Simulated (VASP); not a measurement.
Here is a VASP 6.6.1 calculation.

The input INCAR:

```
PREC = Accurate ; ENCUT = 520
EDIFF = 1E-7 ; ISMEAR = 0
SIGMA = 0.02 ; LREAL = False
LASPH = True ; NELM = 80
ALGO = Fast ; ISIF = 2
LWAVE = False ; LCHARG = True
LDIPOL = True ; IDIPOL = 3
DIPOL = 0.5 0.5 0.498 ; GGA = PE
IVDW = 12 ; LELF = True
LVHAR = True ; LVACPOTAV = True
NBANDS = 23
```

KPOINTS

```
regular mesh
0
Gamma
  9 9 1
```

File POSCAR:

```
GaBiH2
1.0
    4.5372803973      0.0000000000      0.0000000000
   -2.2686401987      3.9294000882      0.0000000000
    0.0000000000      0.0000000000     32.0000000000
Ga Bi H
1 1 2
Direct
    0.3333333333      0.6666666667      0.5124254732
    0.6666666667      0.3333333333      0.4869368028
    0.3333333333      0.6666666667      0.5615551279
    0.6666666667      0.3333333333      0.4309575962
```

Potentials or basis: VASP PAW PBE potentials, release 64 (Ga_d, Bi_d, H).

Launch:

```console
$ cat potpaw_PBE.64/Ga_d/POTCAR potpaw_PBE.64/Bi_d/POTCAR potpaw_PBE.64/H/POTCAR > POTCAR
$ mpirun -np 1 vasp_std > vasp.out
```

(1) What does it give for the dispersion energy per atom?

(2) Predict the ionisation potential of the upper face.

(3) Estimate the band gap on the k mesh.

Answers

(1) -0.088 eV.

(2) 5.25 eV.

(3) 0.30 eV, direct.

Caveat: spin-orbit coupling is left out, which as a rule narrows the gap of such compounds by several tenths of an eV.

The PBE+D3(BJ) single point behind this (4 atoms in its input) needed 6.3 min on one MPI rank of Intel Xeon Platinum 8259CL (Skylake/Cascade Lake). The host was shared with other jobs, which can slow a run.
